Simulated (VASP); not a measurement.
**SiO2 (Quartz): structure and properties in VASP**

What structure does SiO2 (Quartz) take at this level, and what are its properties? The steps: full relaxation (r2SCAN), single point with fields (r2SCAN), bands along the symmetry lines (r2SCAN), density of states (r2SCAN), vibrations at Γ (r2SCAN), volume scan with r2SCAN and fit for r2SCAN. The start is a cell from a database of measured crystal structures.

Program: VASP 6.6.1. Level of theory: r2SCAN; plane waves and PAW (Si, O). Results are calculated unless marked as measured.

## Step 1: Starting point

Before any relaxation, the start is as follows. It takes space group P3_121 (No. 152, trigonal). The conventional cell has a = 4.916 Å, b = 4.916 Å, c = 5.409 Å, α = 90.00°, β = 90.00°, γ = 120.00°. Nearest to Si lie 4 O at 1.61 Å. Nearest to O lie 2 Si at 1.61 Å. Farther neighbours and most contacts between anions are not listed.

## Step 2: Full relaxation (r2SCAN)

Properties are meant for the cell that this level of theory prefers, so cell and atoms are relaxed first (ISIF = 3) until forces and stress are small; EDIFFG sets the threshold. r2SCAN adds the kinetic-energy density, costs more than a GGA and is run with LASPH.

Contents of INCAR:

```
SYSTEM = SiO2
PREC = Accurate
ENCUT = 520
EDIFF = 1E-06
NELM = 100
ISMEAR = 0
SIGMA = 0.05
LREAL = .FALSE.
ALGO = Normal
METAGGA = R2SCAN
LASPH = .TRUE.
NBANDS = 33
LORBIT = 11
LWAVE = .FALSE.
LCHARG = .FALSE.
KPAR = 8
IBRION = 2
NSW = 60
ISIF = 3
EDIFFG = -0.01
```

Contents of POSCAR:

```
SiO2
1.0
    4.9158000000      0.0000000000      0.0000000000
   -2.4579000000      4.2572076799      0.0000000000
    0.0000000000      0.0000000000      5.4091000000
Si O
3 6
Direct
    0.5303000000      0.0000000000      0.3333333333
    0.0000000000      0.5303000000      0.6666666667
    0.4697000000      0.4697000000      0.0000000000
    0.1462000000      0.4142000000      0.8810000000
    0.5858000000      0.7320000000      0.2143333333
    0.2680000000      0.8538000000      0.5476666667
    0.4142000000      0.1462000000      0.1190000000
    0.7320000000      0.5858000000      0.7856666667
    0.8538000000      0.2680000000      0.4523333333
```

Contents of KPOINTS:

```
Automatic mesh
0
Gamma
5 5 4
0 0 0
```

The projector-augmented-wave data sets are Si and O (PBE family, release 64).

Command:

```
mpirun -np 8 vasp_std
```

Output:

```text
[banner, memory and clock lines left out]
running    8 mpi-ranks, on    1 nodes
 distrk:  each k-point on    1 cores,    8 groups
 distr:  one band on    1 cores,    1 groups

 POSCAR found type information on POSCAR SiO
 POSCAR found :  2 types and       9 ions
|                                                                             |
|           W    W    AA    RRRRR   N    N  II  N    N   GGGG   !!!           |
|           W    W   A  A   R    R  NN   N  II  NN   N  G    G  !!!           |
|           W    W  A    A  R    R  N N  N  II  N N  N  G       !!!           |
|           W WW W  AAAAAA  RRRRR   N  N N  II  N  N N  G  GGG   !            |
|           WW  WW  A    A  R   R   N   NN  II  N   NN  G    G                |
|           W    W  A    A  R    R  N    N  II  N    N   GGGG   !!!           |
|                                                                             |
|     For optimal performance we recommend to set                             |
|       NCORE = 2 up to number-of-cores-per-socket                            |
|     NCORE specifies how many cores store one orbital (NPAR=cpu/NCORE).      |
|     This setting can greatly improve the performance of VASP for DFT.       |
|     The default, NCORE=1 might be grossly inefficient on modern             |
|     multi-core architectures or massively parallel machines. Do your        |
|     Unfortunately you need to use the default for GW and RPA                |
|     calculations (for HF NCORE is supported but not extensively tested      |
|     yet).                                                                   |
|                                                                             |

|                                                                             |
|               ----> ADVICE to this user running VASP <----                  |
|                                                                             |
|     You enforced a specific xc type in the INCAR file but a different       |
|     [... a line on the potential file left out ...]
|     I HOPE YOU KNOW WHAT YOU ARE DOING!                                     |
|                                                                             |

 LDA part: xc-table for (None), standard interpolation
 POSCAR, INCAR and KPOINTS ok, starting setup
 FFT: planning ... GRIDC
 FFT: planning ... GRID_SOFT
 FFT: planning ... GRID
 WAVECAR not read
 entering main loop
       N       E                     dE             d eps       ncg     rms          rms(c)
DAV:   1     0.252840001116E+03    0.25284E+03   -0.26075E+04  1122   0.138E+03
DAV:   2    -0.945293682329E+02   -0.34737E+03   -0.33549E+03  1440   0.314E+02
DAV:   3    -0.112973582432E+03   -0.18444E+02   -0.18375E+02  1428   0.772E+01
DAV:   4    -0.113163349599E+03   -0.18977E+00   -0.18961E+00  1412   0.881E+00
DAV:   5    -0.113166003059E+03   -0.26535E-02   -0.26527E-02  1428   0.103E+00    0.262E+01
DAV:   6    -0.889408766018E+02    0.24225E+02   -0.20919E+01  1320   0.238E+01    0.149E+01
DAV:   7    -0.893001699298E+02   -0.35929E+00   -0.28244E+00  1372   0.886E+00    0.538E+00
DAV:   8    -0.894017846199E+02   -0.10161E+00   -0.19886E-01  1364   0.310E+00    0.165E+00
DAV:   9    -0.894217785914E+02   -0.19994E-01   -0.77015E-02  1364   0.156E+00    0.467E-01
DAV:  10    -0.894226591728E+02   -0.88058E-03   -0.26261E-03  1380   0.320E-01    0.154E-01
DAV:  11    -0.894230588448E+02   -0.39967E-03   -0.38602E-04  1324   0.145E-01    0.432E-02
DAV:  12    -0.894230519867E+02    0.68581E-05   -0.15653E-05  1420   0.267E-02    0.211E-02
DAV:  13    -0.894230516265E+02    0.36018E-06   -0.40628E-06  1260   0.120E-02
   1 F= -.89423052E+02 E0= -.89423052E+02  d E =-.894231E+02
 curvature:   0.00 expect dE= 0.000E+00 dE for cont linesearch  0.000E+00
 trial: gam= 0.00000 g(F)=  0.423E-02 g(S)=  0.281E-01 ort = 0.000E+00 (trialstep = 0.100E+01)
 search vector abs. value=  0.323E-01
 bond charge predicted
       N       E                     dE             d eps       ncg     rms          rms(c)
DAV:   1    -0.895168460780E+02   -0.93794E-01   -0.34811E+00  1258   0.127E+01    0.273E+00
DAV:   2    -0.894181141645E+02    0.98732E-01   -0.33014E-01  1386   0.349E+00    0.589E-01
DAV:   3    -0.894146050896E+02    0.35091E-02   -0.23713E-02  1289   0.846E-01    0.275E-01
DAV:   4    -0.894140411869E+02    0.56390E-03   -0.71446E-04  1411   0.167E-01    0.163E-01
DAV:   5    -0.894138611314E+02    0.18006E-03   -0.35264E-04  1354   0.110E-01    0.525E-02
DAV:   6    -0.894138607488E+02    0.38258E-06   -0.59221E-06  1379   0.158E-02
   2 F= -.89413861E+02 E0= -.89413861E+02  d E =0.919088E-02
 trial-energy change:    0.009191  1 .order    0.008696   -0.032317    0.049708
 step:   0.3854(harm=  0.3940)  dis= 0.00203  next Energy=   -89.429251 (dE=-0.620E-02)
 bond charge predicted
       N       E                     dE             d eps       ncg     rms          rms(c)
DAV:   1    -0.894691297365E+02   -0.55269E-01   -0.13182E+00  1263   0.789E+00    0.169E+00
DAV:   2    -0.894310557290E+02    0.38074E-01   -0.12153E-01  1376   0.213E+00    0.369E-01
DAV:   3    -0.894295937225E+02    0.14620E-02   -0.94226E-03  1293   0.538E-01    0.156E-01
DAV:   4    -0.894293556048E+02    0.23812E-03   -0.34059E-04  1411   0.115E-01    0.876E-02
DAV:   5    -0.894292789754E+02    0.76629E-04   -0.10753E-04  1327   0.611E-02    0.318E-02
DAV:   6    -0.894292804983E+02   -0.15229E-05   -0.20224E-06  1051   0.942E-03    0.262E-02
DAV:   7    -0.894292867890E+02   -0.62907E-05   -0.18104E-06   943   0.895E-03    0.704E-03
DAV:   8    -0.894292859316E+02    0.85744E-06   -0.31612E-07   737   0.371E-03
   3 F= -.89429286E+02 E0= -.89429286E+02  d E =-.623431E-02
 curvature:  -0.20 expect dE=-0.749E-05 dE for cont linesearch -0.254E-06
 trial: gam= 0.00749 g(F)=  0.349E-04 g(S)=  0.311E-05 ort =-0.204E-03 (trialstep = 0.877E+00)
 search vector abs. value=  0.368E-04
 reached required accuracy - stopping structural energy minimisation
```

The job ended after 63 s (8 MPI ranks of Intel Xeon 6975P-C (Granite Rapids), shared host; peak memory 2.4 GiB).

The logs omit lines about the potential files and the build; timing stands in the text.

OUTCAR, selected parts (step 2):

```text
ion  position               nearest neighbor table
   1  0.530  0.000  0.333-   5 1.61   9 1.61   7 1.61   6 1.61   3 3.06   3 3.06   2 3.06   2 3.06

  LATTYP: Found a hexagonal cell.
 ALAT       =     4.9158000000
 C/A-ratio  =     1.1003498922

 Subroutine GETGRP returns: Found  6 space group operations
 (whereof  2 operations were pure point group operations)

The static configuration has the point symmetry C_2 .
 The point group associated with its full space group is D_3 .

 Found     17 irreducible k-points:

   k-points           NKPTS =     17   k-points in BZ     NKDIM =     17   number of bands    NBANDS=     33

   dimension x,y,z NGX =    40 NGY =   40 NGZ =   40
   dimension x,y,z NGXF=    80 NGYF=   80 NGZF=   80

   ENCUT  =  520.0 eV  38.22 Ry    6.18 a.u.   9.14  9.14 10.06*2*pi/ulx,y,z

   NELECT =      48.0000    total number of electrons

 k-points in reciprocal lattice and weights: Automatic mesh
   0.00000000  0.00000000  0.00000000       0.010
   0.20000000  0.00000000  0.00000000       0.060
   0.40000000 -0.00000000  0.00000000       0.060
   0.20000000  0.20000000  0.00000000       0.060
   0.40000000  0.20000000  0.00000000       0.060
   0.00000000  0.00000000  0.25000000       0.020
   0.20000000  0.00000000  0.25000000       0.060
   0.00000000  0.20000000  0.25000000       0.060
   0.40000000 -0.00000000  0.25000000       0.060
[...]
0.20000000  0.20000000  0.50000000       0.060
   0.40000000  0.20000000  0.50000000       0.060

 average (electrostatic) potential at core
       1 -89.5857       2 -89.5857       3 -89.5857       4 -76.2714       5 -76.2714
       6 -76.2714       7 -76.2714       8 -76.2714       9 -76.2714

 E-fermi :   0.8098

 k-point     1 :       0.0000    0.0000    0.0000
  band No.  band energies     occupation
    ...
     20      -0.4406      2.00000
     21      -0.4406      2.00000
     22      -0.1245      2.00000
     23       0.2589      2.00000
     24       0.2589      2.00000
     25       7.1515      0.00000
     26      10.6208      0.00000
     27      10.6208      0.00000
     28      11.1351      0.00000
     29      11.1351      0.00000
    ...

 k-point     2 :       0.2000    0.0000    0.0000
  band No.  band energies     occupation
    ...
     20      -0.5133      2.00000
     21      -0.4372      2.00000
     22      -0.2493      2.00000
     23       0.3181      2.00000
     24       0.3749      2.00000
     25       7.7557      0.00000
     26      10.6263      0.00000
     27      10.7138      0.00000
     28      11.1914      0.00000
     29      11.3251      0.00000
    ...

 k-point     3 :       0.4000   -0.0000    0.0000
  band No.  band energies     occupation
    ...
     20      -0.5476      2.00000
     21      -0.4711      2.00000
     22      -0.2397      2.00000
     23       0.3093      2.00000
     24       0.5130      2.00000
     25       9.0699      0.00000
     26      10.5185      0.00000
     27      10.8956      0.00000
     28      11.2192      0.00000
     29      11.7648      0.00000
    ...

  Total       -0.0141910     -0.0141910     -0.0133377      0.0000000     -0.0000000      0.0000000
  in kB       -0.1992177     -0.1992177     -0.1872392      0.0000000     -0.0000000      0.0000000
  external PRESSURE =      -0.1952249 kB  Pullay stress =       0.0000000 kB

  energy-cutoff  :      520.00
  volume of cell :      114.13
      direct lattice vectors                 reciprocal lattice vectors
     4.929114564  0.000000000  0.000000000     0.202876193  0.117130625 -0.000000000
    -2.464557282  4.268738431 -0.000000000    -0.000000000  0.234261250 -0.000000000
     0.000000000  0.000000000  5.424098282    -0.000000000  0.000000000  0.184362441

 POSITION                                       TOTAL-FORCE (eV/Angst)
 -----------------------------------------------------------------------------------
      2.61420      0.00000      1.80803         0.009914     -0.000000      0.000000
      3.62202      2.26396      3.61607        -0.004957      0.008586      0.000000
      1.15746      2.00478     -0.00000        -0.004957     -0.008586      0.000000
     -0.30121      1.76633      4.77960        -0.005189     -0.002849     -0.006040
      1.08547      3.12472      1.16353         0.005062     -0.003069     -0.006040
     -0.78427      3.64643      2.97157         0.000127      0.005918     -0.006040
      1.68029      0.62231      0.64450         0.000127     -0.005918      0.006040
      2.16335      2.50241      4.26056        -0.005189      0.002849      0.006040
      3.55003      1.14402      2.45253         0.005062      0.003069      0.006040
 -----------------------------------------------------------------------------------
    total drift:                                0.000031      0.000053     -0.000000

  FREE ENERGIE OF THE ION-ELECTRON SYSTEM (eV)
  ---------------------------------------------------
  free  energy   TOTEN  =       -89.4292859316 eV

  energy  without entropy=      -89.4292859316  energy(sigma->0) =      -89.42928593

 reached required accuracy - stopping structural energy minimisation

 total charge
# of ion       s       p       d       tot
------------------------------------------
    1        0.634   1.000   0.000   1.634
    2        0.634   1.000   0.000   1.634
    3        0.634   1.000   0.000   1.634
    4        1.556   3.727   0.000   5.283
    5        1.556   3.727   0.000   5.283
    6        1.556   3.727   0.000   5.283
    7        1.556   3.727   0.000   5.283
    8        1.556   3.727   0.000   5.283
    9        1.556   3.727   0.000   5.283
--------------------------------------------------
tot         11.236  25.363   0.000  36.600

[... 3 further parts left out ...]
```

CONTCAR:

```
SiO2
   1.00000000000000
     4.9291145643853795    0.0000000000000000    0.0000000000000000
    -2.4645572821926898    4.2687384308978702   -0.0000000000000000
     0.0000000000000000    0.0000000000000000    5.4240982822183019
  Si              O
     3     6
Direct
     0.5303583693968742    0.0000000000000000    0.3333333332999970
     1.0000000000000000    0.5303583693968741    0.6666666667000030
     0.4696416306031259    0.4696416306031259    0.0000000000000000
     0.1457837875091716    0.4137831666407620    0.8811788156009607
     0.5862168333592380    0.7320006208684096    0.2145121489009577
     0.2679993791315904    0.8542162124908284    0.5478454823009636
     0.4137831666407620    0.1457837875091716    0.1188211843990394
     0.7320006208684096    0.5862168333592379    0.7854878510990423
     0.8542162124908285    0.2679993791315904    0.4521545176990364
```

The gap is read on the k-mesh alone, so it is an upper bound where the band edges lie off the mesh. The PAW data sets were made with PBE, which is usual practice but a small mismatch for other functionals. The run keeps the 6 symmetry operations of its start, so it cannot find a distortion of lower symmetry.

Step by step:

```
step  energy less that of the first step (eV)  largest force (eV/Å)  pressure (GPa)  volume (Å³)
   1                                   0.0000                0.1204            1.87       113.20
   2                                   0.0092                0.1822           -2.83       115.62
   3                                  -0.0062                0.0099           -0.02       114.13
```

```
conventional cell, symmetrised  before  after  change
                         a (Å)   4.916  4.929  +0.3 %
                         b (Å)   4.916  4.929  +0.3 %
                         c (Å)   5.409  5.424  +0.3 %
              volume (Å³/atom)   12.58  12.68  +0.8 %
```

Final coordinates:

```xyz
9
Lattice="4.9291 0.0000 0.0000 -2.4646 4.2687 0.0000 0.0000 0.0000 5.4241" Properties=species:S:1:pos:R:3 pbc="T T T"
Si    2.6142    0.0000    1.8080
Si   -1.3071    2.2640    3.6161
Si    1.1575    2.0048    0.0000
O    -0.3012    1.7663    4.7796
O     1.0855    3.1247    1.1635
O    -0.7843    3.6464    2.9716
O     1.6803    0.6223    0.6445
O     2.1633    2.5024    4.2606
O     3.5500    1.1440    2.4525
```

A gap read on the k-mesh alone can miss the band edges.

Numbers from this step:

```
electrons                       : 48
bands                           : 33
irreducible k points            : 17
symmetry operations             : 6
free energy (TOTEN)             : -89.4293 eV
Fermi energy                    : 0.8098 eV
pressure                        : -0.01952 GPa
metallic                        : no
valence top at k                : 0.4, 0.2, 0
conduction bottom at k          : 0, 0, 0
least direct gap at k           : 0, 0, 0
SCF cycles over all ionic steps : 27
gap on the k-mesh               : 6.593 eV
least direct gap on the k-mesh  : 6.893 eV
```

It ends with a largest force of 0.010 eV/Å and a pressure of -0.02 GPa. The volume lies +0.8 % from that of the database's start.

(Part 1 of 6 ends here.)

[Lines on the potential files, build, host, timing and source positions are cut from VASP's logs without a mark.]

[Logs are printed without paths, hosts, clocks, repeated set-up lines and the standing remarks that a program may print on its own settings, such as how far it seeks lower states.]

[Hosts, paths, dates, database ids (printed as entryN), source tags and the programs' standing remarks are cut or masked in the printed files.]

[A measured line is paired with the nearest computed mode of its activity, which favours agreement.]

[In band tables of VASP the shares of atoms and orbitals are scaled to a sum of 1 inside the atoms' spheres.]
